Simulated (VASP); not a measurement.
# Li3TeH (Pm-3m) in VASP: a series of runs

Runs on Li3TeH. Level: PBEsol. Tasks: single point, relaxation of cell and atoms.

All numbers are computed with VASP 6.6.1; they aren't measurements. Logs are shortened: lines on timing, memory, paths and dates and some standing lists are left out, and cuts for length are marked.

## Step 1: Starting point

The structure is cubic, space group Pm-3m (No. 221). Conventional cell: a = 5.158 Å, b = 5.158 Å, c = 5.158 Å, α = 90.00°, β = 90.00°, γ = 90.00°. H (site symmetry m-3m) has 12 Li at 3.65 Å as nearest neighbours. Te (site symmetry m-3m) is surrounded by 6 Li at 2.58 Å. Li (site symmetry 4/mmm) has 2 Te at 2.58 Å as nearest neighbours.

The cell was built by a generator and needn't be a form met in nature.

## Step 2: Single point, PBEsol

INCAR

```
PREC = Accurate
ENCUT = 520
EDIFF = 1E-6
ISMEAR = 0
SIGMA = 0.02
LREAL = F
LASPH = T
NELM = 100
ALGO = Normal
ISIF = 2
LWAVE = F
LCHARG = F
GGA = PS
NBANDS = 16
```

KPOINTS

```
Automatic mesh
0
Gamma
  6 6 6
```

POSCAR

```
Li3TeH
1.0
    5.1583733927      0.0000000000      0.0000000000
    0.0000000000      5.1583733927      0.0000000000
    0.0000000000      0.0000000000      5.1583733927
H Te Li
1 1 3
Direct
    0.0000000000      0.0000000000      0.0000000000
    0.5000000000      0.5000000000      0.5000000000
    0.5000000000      0.5000000000      0.0000000000
    0.5000000000      0.0000000000      0.5000000000
    0.0000000000      0.5000000000      0.5000000000
```

Potentials or basis: VASP PAW PBE potentials, release 64 (H, Te, Li_sv).

On the command line:

```sh
cat potpaw_PBE.64/H/POTCAR potpaw_PBE.64/Te/POTCAR potpaw_PBE.64/Li_sv/POTCAR > POTCAR
mpirun -np 1 vasp_std > vasp.out
```

OUTCAR:

```text
PREC = Accurate
   ENCUT = 520
   EDIFF = 1E-6
   ISMEAR = 0
   LREAL = F
   LASPH = T
   NELM = 100
   ISIF = 2
   GGA = PS

 ion  position               nearest neighbor table
   1  0.000  0.000  0.000-
   2  0.500  0.500  0.500-   3 2.58   4 2.58   5 2.58   3 2.58   4 2.58   5 2.58
   3  0.500  0.500  0.000-   2 2.58   2 2.58
   4  0.500  0.000  0.500-   2 2.58   2 2.58
   5  0.000  0.500  0.500-   2 2.58   2 2.58

  LATTYP: Found a simple cubic cell.
 ALAT       =     5.1583733927

  Lattice vectors:

 A1 = (   5.1583733927,   0.0000000000,   0.0000000000)
 A2 = (   0.0000000000,   5.1583733927,   0.0000000000)
 A3 = (   0.0000000000,   0.0000000000,   5.1583733927)

Analysis of symmetry for initial positions (statically):
=====================================================================
 Subroutine PRICEL returns:
 Original cell was already a primitive cell.

 Routine SETGRP: Setting up the symmetry group for a
 simple cubic supercell.

 Subroutine GETGRP returns: Found 48 space group operations
 (whereof 48 operations were pure point group operations)
 out of a pool of 48 trial point group operations.

The static configuration has the point symmetry O_h .

Analysis of symmetry for dynamics (positions and initial velocities):
=====================================================================
 Subroutine PRICEL returns:
 Original cell was already a primitive cell.

 Routine SETGRP: Setting up the symmetry group for a
 simple cubic supercell.

 Subroutine GETGRP returns: Found 48 space group operations
 (whereof 48 operations were pure point group operations)
 out of a pool of 48 trial point group operations.

The dynamic configuration has the point symmetry O_h .

 Subroutine INISYM returns: Found 48 space group operations
 (whereof 48 operations are pure point group operations),
 and found     1 'primitive' translations

----------------------------------------------------------------------------------------

                                     Primitive cell

  volume of cell :     137.2582

  direct lattice vectors                    reciprocal lattice vectors
     5.158373393  0.000000000  0.000000000     0.193859561  0.000000000  0.000000000
     0.000000000  5.158373393  0.000000000     0.000000000  0.193859561  0.000000000
     0.000000000  0.000000000  5.158373393     0.000000000  0.000000000  0.193859561

  length of vectors
     5.158373393  5.158373393  5.158373393     0.193859561  0.193859561  0.193859561

  position of ions in fractional coordinates (direct lattice)
     0.000000000  0.000000000  0.000000000
     0.500000000  0.500000000  0.500000000
     0.500000000  0.500000000  0.000000000
     0.500000000  0.000000000  0.500000000
     0.000000000  0.500000000  0.500000000

  ion indices of the primitive-cell ions
   primitive index   ion index
                 1           1
                 2           2
                 3           3
                 4           4
                 5           5

----------------------------------------------------------------------------------------

 KPOINTS: Automatic mesh

Automatic generation of k-mesh.
 Grid dimensions read from file:
 generate k-points for:    6    6    6

 Generating k-lattice:

  Cartesian coordinates                     Fractional coordinates (reciprocal lattice)
     0.032309927  0.000000000  0.000000000     0.166666667  0.000000000  0.000000000
     0.000000000  0.032309927  0.000000000     0.000000000  0.166666667  0.000000000
     0.000000000  0.000000000  0.032309927     0.000000000  0.000000000  0.166666667

  Length of vectors
     0.032309927  0.032309927  0.032309927

  Shift w.r.t. Gamma in fractional coordinates (k-lattice)
     0.000000000  0.000000000  0.000000000

 Subroutine IBZKPT returns following result:
 ===========================================

 Found     20 irreducible k-points:

 Following reciprocal coordinates:
            Coordinates               Weight
  0.000000  0.000000  0.000000      1.000000
  0.166667  0.000000  0.000000      6.000000
  0.333333  0.000000  0.000000      6.000000
  0.500000  0.000000  0.000000      3.000000
  0.166667  0.166667  0.000000     12.000000
  0.333333  0.166667  0.000000     24.000000
[... 12 lines left out ...]
  0.500000  0.500000  0.333333      6.000000
  0.500000  0.500000  0.500000      1.000000
   k-points           NKPTS =     20   k-points in BZ     NKDIM =     20   number of bands    NBANDS=     16
   number of dos      NEDOS =    301   number of ions     NIONS =      5
   total plane-waves  NPLWV =  64000
   dimension x,y,z NGX =    40 NGY =   40 NGZ =   40
   dimension x,y,z NGXF=    80 NGYF=   80 NGZF=   80
   ions per type =               1   1   3
   NGX,Y,Z   is equivalent  to a cutoff of  12.89, 12.89, 12.89 a.u.
   NGXF,Y,Z  is equivalent  to a cutoff of  25.78, 25.78, 25.78 a.u.
 SYSTEM =  unknown system
   PREC   = accura    normal or accurate (medium, high low for compatibility)
   ISTART =      0    job   : 0-new  1-cont  2-samecut
   ICHARG =      2    charge: 1-file 2-atom 10-const
   ISPIN  =      1    spin polarized calculation?
   LNONCOLLINEAR =      F non collinear calculations
   LSORBIT =      F    spin-orbit coupling
   LASPH  =      T    aspherical Exc in radial PAW
   ENCUT  =  520.0 eV  38.22 Ry    6.18 a.u.   9.59  9.59  9.59*2*pi/ulx,y,z
   NELM   =    100;   NELMIN=  2; NELMDL= -5     # of ELM steps
   EDIFF  = 0.1E-05   stopping-criterion for ELM
   LREAL  =      F    real-space projection
   EDIFFG = 0.1E-04   stopping-criterion for IOM
   NSW    =      0    number of steps for IOM
   IBRION =     -1    ionic relax: 0-MD 1-quasi-New 2-CG
   NFREE  =      0    steps in history (QN), initial steepest desc. (CG)
   ISIF   =      2    stress and relaxation
   ISYM   =      2    0-nonsym 1-usesym 2-fastsym
   POTIM  = 0.5000    time-step for ionic-motion
   TEBEG  =    0.0;   TEEND  =   0.0 temperature during run
   PSTRESS=    0.0 pullay stress
   NELECT =      16.0000    total number of electrons
   NUPDOWN=      -1.0000    fix difference up-down
   EMIN   =  10.00;   EMAX   =-10.00  energy-range for DOS
   EFERMI =   0.00;   METHOD = LEGACY
   ISMEAR =     0;   SIGMA  =   0.02  broadening in eV -4-tet -1-fermi 0-gaus
   EFERMI_NEDOS =   21; number of points for ismear=-14 and -15
   IALGO  =     38    algorithm
   IMIX   =      4    mixing-type and parameters
     AMIX     =   0.40;   BMIX     =  1.00
     AMIX_MAG =   1.60;   BMIX_MAG =  1.00
  volume/ion in A,a.u.               =      27.45       185.25
  Fermi-wavevector in a.u.,A,eV,Ry     =   0.799715  1.511243  8.701531  0.639544
  Thomas-Fermi vector in A             =   1.906872
   LORBIT       =      0    0 simple, 1 ext, 2 COOP (PROOUT), +10 PAW based schemes
   GGA     = PS    functional components
   LHFCALC =     F    Hartree Fock is set to
   AEXX    =    0.0000 exact exchange contribution
   IVDW    =     0    specifies the selected vdW correction
   LEPSILON=     F    determine dielectric tensor
   LRPA    =     F    only Hartree local field effects (RPA)
 non-spin polarized calculation
 Gauss-broadening in eV      SIGMA  =   0.02
  energy-cutoff  :      520.00
  volume of cell :      137.26
 maximum number of plane-waves:      3743
 NGX is ok and might be reduce to    40
   NGX = 19   NGY = 19   NGZ = 19

 number of electron      15.9999989 magnetization

 Free energy of the ion-electron system (eV)
  ---------------------------------------------------
  ext. energy  EPLUGINS =         0.00000000
  ---------------------------------------------------
  free energy    TOTEN  =       -13.85868051 eV

  energy without entropy =      -13.85868051  energy(sigma->0) =      -13.85868051

 E-fermi :   0.3328     XC(G=0):  -6.4865

 val. band max:        0.1915085349   @ k =   0.5000   0.0000   0.0000
 cond. band min:       1.7380590665   @ k =   0.5000   0.5000   0.5000
 fundamental gap:      1.5465505316
 Fermi energy:         0.3328414993

 k-point     1 :       0.0000    0.0000    0.0000
  band No.  band energies     occupation
      1     -46.0572      2.00000
      2     -46.0542      2.00000
      3     -46.0542      2.00000
      4     -10.6500      2.00000
      5      -2.5231      2.00000
      6      -2.5231      2.00000
[... 8 lines left out ...]
     15       6.8000      0.00000
     16       6.8000      0.00000

 k-point     2 :       0.1667    0.0000    0.0000
  band No.  band energies     occupation
      1     -46.0569      2.00000
      2     -46.0544      2.00000
      3     -46.0543      2.00000
      4     -10.6529      2.00000
      5      -2.6688      2.00000
      6      -2.4906      2.00000
[... 8 lines left out ...]
     15       6.3490      0.00000
     16       6.3519      0.00000

 k-point     3 :       0.3333    0.0000    0.0000
  band No.  band energies     occupation
      1     -46.0565      2.00000
      2     -46.0549      2.00000
      3     -46.0542      2.00000
      4     -10.6585      2.00000
      5      -2.8889      2.00000
      6      -2.4227      2.00000
[... 8 lines left out ...]
     15       6.4266      0.00000
     16       6.4267      0.00000

 k-point     4 :       0.5000    0.0000    0.0000
  band No.  band energies     occupation
      1     -46.0560      2.00000
      2     -46.0553      2.00000
      3     -46.0542      2.00000
      4     -10.6614      2.00000
      5      -2.9782      2.00000
      6      -2.3873      2.00000
[... 8 lines left out ...]
     15       6.4545      0.00000
     16       6.5132      0.00000
[... 248 lines left out ...]
 k-point    18 :       0.5000    0.3333    0.3333
  band No.  band energies     occupation
      1     -46.0555      2.00000
      2     -46.0553      2.00000
      3     -46.0550      2.00000
      4     -10.6880      2.00000
      5      -2.5036      2.00000
      6      -2.4202      2.00000
[... 8 lines left out ...]
     15       6.6146      0.00000
     16       8.0999      0.00000

 k-point    19 :       0.5000    0.5000    0.3333
  band No.  band energies     occupation
      1     -46.0553      2.00000
      2     -46.0553      2.00000
      3     -46.0553      2.00000
      4     -10.6927      2.00000
      5      -2.4210      2.00000
      6      -2.4210      2.00000
[... 8 lines left out ...]
     15       7.0159      0.00000
     16       7.0760      0.00000

 k-point    20 :       0.5000    0.5000    0.5000
  band No.  band energies     occupation
      1     -46.0552      2.00000
      2     -46.0552      2.00000
      3     -46.0552      2.00000
      4     -10.6977      2.00000
      5      -2.3538      2.00000
      6      -2.3538      2.00000
[... 8 lines left out ...]
     15       7.5069      0.00000
     16       7.5070      0.00000

------------------------ aborting loop because EDIFF is reached ----------------------------------------

  FORCE on cell =-STRESS in cart. coord.  units (eV):
  Direction    XX          YY          ZZ          XY          YZ          ZX
  --------------------------------------------------------------------------------------
  -------------------------------------------------------------------------------------
  Total        0.0087878      0.0087878      0.0087878      0.0000000      0.0000000      0.0000000
  in kB        0.1025777      0.1025777      0.1025777      0.0000000      0.0000000      0.0000000
  external PRESSURE =       0.1025777 kB  Pullay stress =       0.0000000 kB

 VOLUME and BASIS-vectors are now :
 -----------------------------------------------------------------------------
  energy-cutoff  :      520.00
  volume of cell :      137.26
      direct lattice vectors                 reciprocal lattice vectors
     5.158373393  0.000000000  0.000000000     0.193859561  0.000000000  0.000000000
     0.000000000  5.158373393  0.000000000     0.000000000  0.193859561  0.000000000
     0.000000000  0.000000000  5.158373393     0.000000000  0.000000000  0.193859561

 POSITION                                       TOTAL-FORCE (eV/Angst)
 -----------------------------------------------------------------------------------
      0.00000      0.00000      0.00000         0.000000      0.000000      0.000000
      2.57919      2.57919      2.57919         0.000000      0.000000      0.000000
      2.57919      2.57919      0.00000         0.000000      0.000000      0.000000
      2.57919      0.00000      2.57919         0.000000      0.000000      0.000000
      0.00000      2.57919      2.57919         0.000000      0.000000      0.000000
 -----------------------------------------------------------------------------------
    total drift:                                0.000000      0.000000     -0.000000

  FREE ENERGIE OF THE ION-ELECTRON SYSTEM (eV)
  ---------------------------------------------------
  free  energy   TOTEN  =       -13.8586805071 eV

  energy  without entropy=      -13.8586805071  energy(sigma->0) =      -13.85868051
```

Wall time 25 s (1 thread of Intel Xeon 6975P-C (Granite Rapids), shared host); peak memory 0.25 GiB.

Results:

```
Free energy            : -13.8587 eV
Band gap on the k mesh : 1.55 eV, indirect (least direct gap 1.66 eV)
```

Levels at points of the mesh, in eV from the valence-band top:
| k point | band 6 | band 7 | band 8 | band 9 | band 10 | band 11 |
| --- | --- | --- | --- | --- | --- | --- |
| (0.00, 0.00, 0.00) | -2.71 | -2.71 | -1.03 | 3.55 | 3.81 | 3.81 |
| (0.50, 0.00, 0.00) | -2.58 | -2.58 | 0.00 | 2.07 | 3.77 | 3.77 |
| (0.50, 0.50, 0.00) | -2.79 | -2.45 | -0.68 | 3.03 | 3.89 | 3.89 |
| (0.50, 0.50, 0.50) | -2.55 | -2.55 | -0.11 | 1.55 | 1.55 | 1.55 |

Caveat: the cutoff is under 1.25 times the usual one of these potentials, so pressure, stress and relaxed cells hold a basis-set (Pulay) error; the PAW data sets were made with another functional, which shifts forces and pressure a little; spin-orbit coupling is left out, which moves the levels of the heavy elements. Expect the measured gap to be larger: semilocal functionals such as PBEsol lack the derivative discontinuity.

## Step 3: Relaxation of cell and atoms, PBEsol

INCAR

```
PREC     = Accurate       # precision mode
ENCUT    = 600            # plane-wave cutoff, eV
EDIFF    = 1E-6           # SCF threshold, eV
ISMEAR   = 0              # smearing method
SIGMA    = 0.02           # smearing width, eV
LREAL    = False          # projectors in reciprocal space
LASPH    = True           # aspherical terms in the spheres
NELM     = 100            # most SCF steps
ALGO     = Normal         # electronic algorithm
ISIF     = 3              # what is computed and relaxed
LWAVE    = False          # write WAVECAR
LCHARG   = False          # write CHGCAR
GGA      = PS             # functional
IBRION   = 2              # ionic algorithm
NSW      = 100            # ionic steps
EDIFFG   = -0.005         # ionic threshold
```

KPOINTS is that of step 2.

POSCAR is that of step 2.

Potentials or basis: VASP PAW PBE potentials, release 64 (H, Te, Li_sv).

On the command line:

```sh
cat potpaw_PBE.64/H/POTCAR potpaw_PBE.64/Te/POTCAR potpaw_PBE.64/Li_sv/POTCAR > POTCAR
mpirun -np 1 vasp_std > vasp.out
```

It took 24 s on 1 thread of Intel Xeon 6975P-C (Granite Rapids), shared host; peak memory 0.26 GiB.

Results (log left out):

```
Free energy             : -13.8599 eV
Pressure after relaxing : 0.0 GPa
Band gap on the k mesh  : 1.55 eV, indirect (least direct gap 1.66 eV)
```

Final structure:
```xyz
5
Lattice="5.1584 0.0000 0.0000 0.0000 5.1584 0.0000 0.0000 0.0000 5.1584" Properties=species:S:1:pos:R:3 pbc="T T T"
H     0.0000    0.0000    0.0000
Te    2.5792    2.5792    2.5792
Li    2.5792    2.5792    0.0000
Li    2.5792    0.0000    2.5792
Li    0.0000    2.5792    2.5792
```

Levels at points of the mesh, in eV from the valence-band top:
| k point | band 5 | band 6 | band 7 | band 8 | band 9 | band 10 | band 11 | band 12 |
| --- | --- | --- | --- | --- | --- | --- | --- | --- |
| (0.00, 0.00, 0.00) | -2.71 | -2.71 | -2.71 | -1.03 | 3.55 | 3.81 | 3.81 | 5.36 |
| (0.50, 0.00, 0.00) | -3.17 | -2.58 | -2.58 | 0.00 | 2.07 | 3.77 | 3.77 | 4.65 |
| (0.50, 0.50, 0.00) | -2.79 | -2.79 | -2.45 | -0.68 | 3.03 | 3.89 | 3.89 | 4.05 |
| (0.50, 0.50, 0.50) | -2.55 | -2.55 | -2.55 | -0.11 | 1.55 | 1.55 | 1.55 | 6.10 |

Caveat: the cutoff is under 1.25 times the usual one of these potentials, so pressure, stress and relaxed cells hold a basis-set (Pulay) error; the relaxation stopped at its first step, so nothing moved; the PAW data sets were made with another functional, which shifts forces and pressure a little; spin-orbit coupling is left out, which moves the levels of the heavy elements.
